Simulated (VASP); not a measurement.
# Sb2Ru (P-3m1) in VASP: notebook

Runs on Sb2Ru. Level: PBEsol. Tasks: relaxation of shape and atoms at fixed volume.

Everything below comes from runs of VASP 6.6.1. Logs are shortened: lines on timing, memory, paths and dates and some standing lists are left out, and cuts for length are marked.

### 1 The cell of the first run

The structure is trigonal, space group P-3m1 (No. 164). Conventional cell: a = 3.503 Å, b = 3.503 Å, c = 5.869 Å, α = 90.00°, β = 90.00°, γ = 120.00°. Ru (site symmetry -3m) has 6 Sb at 2.63 Å and 6 Ru at 3.50 Å within 3.6 Å. Sb (site symmetry 3m) has 3 Ru at 2.63 Å and 9 Sb at 3.22 to 3.50 Å within 3.6 Å.

### 2 Relaxation of shape and atoms at fixed volume, PBEsol (20.79 Å³/atom)

INCAR reads:

```
PREC = Accurate
ENCUT = 600
EDIFF = 1E-6
ISMEAR = 0
SIGMA = 0.05
LREAL = F
LASPH = T
NELM = 80
ALGO = Normal
ISIF = 4
LWAVE = F
LCHARG = F
GGA = PS
IBRION = 2
NSW = 60
EDIFFG = -0.01
```

KPOINTS reads:

```
regular mesh
0
Gamma
  10 10 6
```

POSCAR reads:

```
Sb2Ru
1.0
    3.5028408833      0.0000000000      0.0000000000
   -1.7514204416      3.0335491904      0.0000000000
    0.0000000000      0.0000000000      5.8691393410
Ru Sb
1 2
Direct
    0.0000000000      0.0000000000      0.0000000000
    0.3333333333      0.6666666667      0.2866812449
    0.6666666667      0.3333333333      0.7133187551
```

Potentials or basis: VASP PAW PBE potentials, release 64 (Ru_pv, Sb).

On the command line:

```
$ cat potpaw_PBE.64/Ru_pv/POTCAR potpaw_PBE.64/Sb/POTCAR > POTCAR
$ mpirun -np 1 vasp_std > vasp.out
```

OUTCAR:

```text
PREC = Accurate
   ENCUT = 600
   EDIFF = 1E-6
   ISMEAR = 0
   LREAL = F
   LASPH = T
   NELM = 80
   ISIF = 4
   GGA = PS
   IBRION = 2
   NSW = 60
   EDIFFG = -0.01

 ion  position               nearest neighbor table
   1  0.000  0.000  0.000-   2 2.63   3 2.63   3 2.63   2 2.63   3 2.63   2 2.63
   2  0.333  0.667  0.287-   1 2.63   1 2.63   1 2.63   3 3.22   3 3.22   3 3.22
   3  0.667  0.333  0.713-   1 2.63   1 2.63   1 2.63   2 3.22   2 3.22   2 3.22

  LATTYP: Found a hexagonal cell.
 ALAT       =     3.5028408833
 C/A-ratio  =     1.6755369532

  Lattice vectors:

 A1 = (   3.5028408833,   0.0000000000,   0.0000000000)
 A2 = (  -1.7514204416,   3.0335491904,   0.0000000000)
 A3 = (   0.0000000000,   0.0000000000,   5.8691393410)

Analysis of symmetry for initial positions (statically):
=====================================================================
 Subroutine PRICEL returns:
 Original cell was already a primitive cell.

 Routine SETGRP: Setting up the symmetry group for a
 hexagonal supercell.

 Subroutine GETGRP returns: Found 12 space group operations
 (whereof 12 operations were pure point group operations)
 out of a pool of 24 trial point group operations.

The static configuration has the point symmetry D_3d.

Analysis of symmetry for dynamics (positions and initial velocities):
=====================================================================
 Subroutine PRICEL returns:
 Original cell was already a primitive cell.

 Routine SETGRP: Setting up the symmetry group for a
 hexagonal supercell.

 Subroutine GETGRP returns: Found 12 space group operations
 (whereof 12 operations were pure point group operations)
 out of a pool of 24 trial point group operations.

The dynamic configuration has the point symmetry D_3d.

 Subroutine INISYM returns: Found 12 space group operations
 (whereof 12 operations are pure point group operations),
 and found     1 'primitive' translations

----------------------------------------------------------------------------------------

                                     Primitive cell

  volume of cell :      62.3657

  direct lattice vectors                    reciprocal lattice vectors
     3.502840883  0.000000000  0.000000000     0.285482565  0.164823436  0.000000000
    -1.751420442  3.033549190  0.000000000     0.000000000  0.329646871  0.000000000
     0.000000000  0.000000000  5.869139341     0.000000000  0.000000000  0.170382733

  length of vectors
     3.502840883  3.502840883  5.869139341     0.329646871  0.329646871  0.170382733

  position of ions in fractional coordinates (direct lattice)
     0.000000000  0.000000000  0.000000000
     0.333333333  0.666666667  0.286681245
     0.666666667  0.333333333  0.713318755

  ion indices of the primitive-cell ions
   primitive index   ion index
                 1           1
                 2           2
                 3           3

----------------------------------------------------------------------------------------

 KPOINTS: regular mesh

Automatic generation of k-mesh.
 Grid dimensions read from file:
 generate k-points for:   10   10    6

 Generating k-lattice:

  Cartesian coordinates                     Fractional coordinates (reciprocal lattice)
     0.028548256  0.016482344  0.000000000     0.100000000  0.000000000  0.000000000
     0.000000000  0.032964687  0.000000000     0.000000000  0.100000000  0.000000000
     0.000000000  0.000000000  0.028397122     0.000000000  0.000000000  0.166666667

  Length of vectors
     0.032964687  0.032964687  0.028397122

  Shift w.r.t. Gamma in fractional coordinates (k-lattice)
     0.000000000  0.000000000  0.000000000

 Subroutine IBZKPT returns following result:
 ===========================================

 Found     72 irreducible k-points:

 Following reciprocal coordinates:
            Coordinates               Weight
  0.000000  0.000000  0.000000      1.000000
  0.100000  0.000000  0.000000      6.000000
  0.200000  0.000000  0.000000      6.000000
  0.300000  0.000000  0.000000      6.000000
  0.400000  0.000000  0.000000      6.000000
  0.500000  0.000000  0.000000      3.000000
[... 16 lines left out ...]
  0.000000  0.400000  0.166667      6.000000
  0.500000  0.000000  0.166667      6.000000
 [... further k-points ...]
   k-points           NKPTS =     72   k-points in BZ     NKDIM =     72   number of bands    NBANDS=     16
   number of dos      NEDOS =    301   number of ions     NIONS =      3
   total plane-waves  NPLWV =  37632
   dimension x,y,z NGX =    28 NGY =   28 NGZ =   48
   dimension x,y,z NGXF=    56 NGYF=   56 NGZF=   96
   ions per type =               1   2
   NGX,Y,Z   is equivalent  to a cutoff of  13.29, 13.29, 13.60 a.u.
   NGXF,Y,Z  is equivalent  to a cutoff of  26.58, 26.58, 27.19 a.u.
 SYSTEM =  unknown system
   PREC   = accura    normal or accurate (medium, high low for compatibility)
   ISTART =      0    job   : 0-new  1-cont  2-samecut
   ICHARG =      2    charge: 1-file 2-atom 10-const
   ISPIN  =      1    spin polarized calculation?
   LNONCOLLINEAR =      F non collinear calculations
   LSORBIT =      F    spin-orbit coupling
   LASPH  =      T    aspherical Exc in radial PAW
   ENCUT  =  600.0 eV  44.10 Ry    6.64 a.u.   7.00  7.00 11.72*2*pi/ulx,y,z
   NELM   =     80;   NELMIN=  2; NELMDL= -5     # of ELM steps
   EDIFF  = 0.1E-05   stopping-criterion for ELM
   LREAL  =      F    real-space projection
   EDIFFG = -.1E-01   stopping-criterion for IOM
   NSW    =     60    number of steps for IOM
   IBRION =      2    ionic relax: 0-MD 1-quasi-New 2-CG
   NFREE  =      1    steps in history (QN), initial steepest desc. (CG)
   ISIF   =      4    stress and relaxation
   ISYM   =      2    0-nonsym 1-usesym 2-fastsym
   POTIM  = 0.5000    time-step for ionic-motion
   TEBEG  =    0.0;   TEEND  =   0.0 temperature during run
   PSTRESS=    0.0 pullay stress
   NELECT =      24.0000    total number of electrons
   NUPDOWN=      -1.0000    fix difference up-down
   EMIN   =  10.00;   EMAX   =-10.00  energy-range for DOS
   EFERMI =   0.00;   METHOD = LEGACY
   ISMEAR =     0;   SIGMA  =   0.05  broadening in eV -4-tet -1-fermi 0-gaus
   EFERMI_NEDOS =   21; number of points for ismear=-14 and -15
   IALGO  =     38    algorithm
   IMIX   =      4    mixing-type and parameters
     AMIX     =   0.40;   BMIX     =  1.00
     AMIX_MAG =   1.60;   BMIX_MAG =  1.00
  volume/ion in A,a.u.               =      20.79       140.29
  Fermi-wavevector in a.u.,A,eV,Ry     =   1.190776  2.250240 19.292336  1.417947
  Thomas-Fermi vector in A             =   2.326853
   LORBIT       =      0    0 simple, 1 ext, 2 COOP (PROOUT), +10 PAW based schemes
   GGA     = PS    functional components
   LHFCALC =     F    Hartree Fock is set to
   AEXX    =    0.0000 exact exchange contribution
   IVDW    =     0    specifies the selected vdW correction
   LEPSILON=     F    determine dielectric tensor
   LRPA    =     F    only Hartree local field effects (RPA)
 conjugate gradient relaxation of ions
 non-spin polarized calculation
 Gauss-broadening in eV      SIGMA  =   0.05
  energy-cutoff  :      600.00
  volume of cell :       62.37
 maximum number of plane-waves:      2097
   NGX = 13   NGY = 13   NGZ = 23

--------------------------------------- Ionic step        1  -------------------------------------------

 number of electron      24.0000005 magnetization

 Free energy of the ion-electron system (eV)
  ---------------------------------------------------
  ext. energy  EPLUGINS =         0.00000000
  ---------------------------------------------------
  free energy    TOTEN  =       -19.14597118 eV

  energy without entropy =      -19.14302786  energy(sigma->0) =      -19.14449952

------------------------ aborting loop because EDIFF is reached ----------------------------------------

  FORCE on cell =-STRESS in cart. coord.  units (eV):
  Direction    XX          YY          ZZ          XY          YZ          ZX
  --------------------------------------------------------------------------------------
  -------------------------------------------------------------------------------------
  Total        0.9035614      0.9035614      0.9729068      0.0000000      0.0000000     -0.0000000
  in kB       23.2125239     23.2125239     24.9940114      0.0000000      0.0000000     -0.0000000
  external PRESSURE =      23.8063531 kB  Pullay stress =       0.0000000 kB
[... 59 lines left out ...]
  energy  without entropy=      -19.1449956592  energy(sigma->0) =      -19.14636565

--------------------------------------- Ionic step        3  -------------------------------------------

 number of electron      24.0000005 magnetization

 Free energy of the ion-electron system (eV)
  ---------------------------------------------------
  ext. energy  EPLUGINS =         0.00000000
  ---------------------------------------------------
  free energy    TOTEN  =       -19.14795694 eV

  energy without entropy =      -19.14531069  energy(sigma->0) =      -19.14663381

 E-fermi :  10.0817     XC(G=0): -11.4692

 val. band max:       10.0814667756   @ k =   0.2000   0.2000   0.0000
 cond. band min:      10.0960692526   @ k =   0.2000   0.0000   0.3333
 fundamental gap:      0.0146024769
 Fermi energy:        10.0816825832

 k-point     1 :       0.0000    0.0000    0.0000
  band No.  band energies     occupation
      1     -32.3355      2.00000
      2     -32.1389      2.00000
      3     -32.1389      2.00000
      4      -2.8105      2.00000
      5       0.6007      2.00000
      6       3.6466      2.00000
[... 8 lines left out ...]
     15      14.2251      0.00000
     16      14.2251      0.00000
[... 420 lines left out ...]
  band No.  band energies     occupation
      1     -32.3229      2.00000
      2     -32.1959      2.00000
      3     -32.1524      2.00000
      4       0.3826      2.00000
      5       1.0222      2.00000
      6       3.9872      2.00000
[... 8 lines left out ...]
     15      12.3870      0.00000
     16      14.5638      0.00000

 [... further k-points ...]
[... 5 lines left out ...]
  --------------------------------------------------------------------------------------
  -------------------------------------------------------------------------------------
  Total        0.6970852      0.6970852      0.7060910      0.0000000     -0.0000000     -0.0000000
  in kB       17.9081450     17.9081450     18.1395040      0.0000000     -0.0000000     -0.0000000
  external PRESSURE =      17.9852647 kB  Pullay stress =       0.0000000 kB
[... 18 lines left out ...]
  FREE ENERGIE OF THE ION-ELECTRON SYSTEM (eV)
  ---------------------------------------------------
  free  energy   TOTEN  =       -19.1479569393 eV

  energy  without entropy=      -19.1453106903  energy(sigma->0) =      -19.14663381

 reached required accuracy - stopping structural energy minimisation
```

It took 3.5 min on 1 thread of Intel Xeon 8259CL, shared host; peak memory 0.25 GiB.

What came out:

```
Free energy               : -19.1480 eV
Energy gained by relaxing : 0.7 meV/atom
Ionic steps               : 3
Pressure after relaxing   : 1.8 GPa
Band gap on the k mesh    : zero (bands 12 and 13 overlap by 4.06 eV)
```

Forces in eV/Å, atoms in the order of the input:
```
Ru   0.000  0.000  0.000
Sb   0.000  0.000 -0.002
Sb   0.000  0.000  0.002
```

Step by step:
| step | energy change (eV) | largest force (eV/Å) | pressure (GPa) | volume (Å³) |
| --- | --- | --- | --- | --- |
| 1 | 0.0000 | 0.1636 | 2.38 | 62.37 |
| 2 | -0.0018 | 0.0553 | 1.98 | 62.37 |
| 3 | -0.0020 | 0.0024 | 1.80 | 62.37 |

Final structure:
```
Ru Sb
1.0
     3.50087    0.00000    0.00000
    -1.75043    3.03184    0.00000
     0.00000    0.00000    5.87576
Ru Sb
1 2
Direct
  0.00000 0.00000 0.00000
  0.33333 0.66667 0.28872
  0.66667 0.33333 0.71128
```

Caveat: the PAW data sets were made with another functional, which shifts forces and pressure a little; spin-orbit coupling is left out, which moves the levels of the heavy elements.

[end of part 1 of 2]

The gap in the log of VASP goes by the Fermi energy; the results here count the filled bands.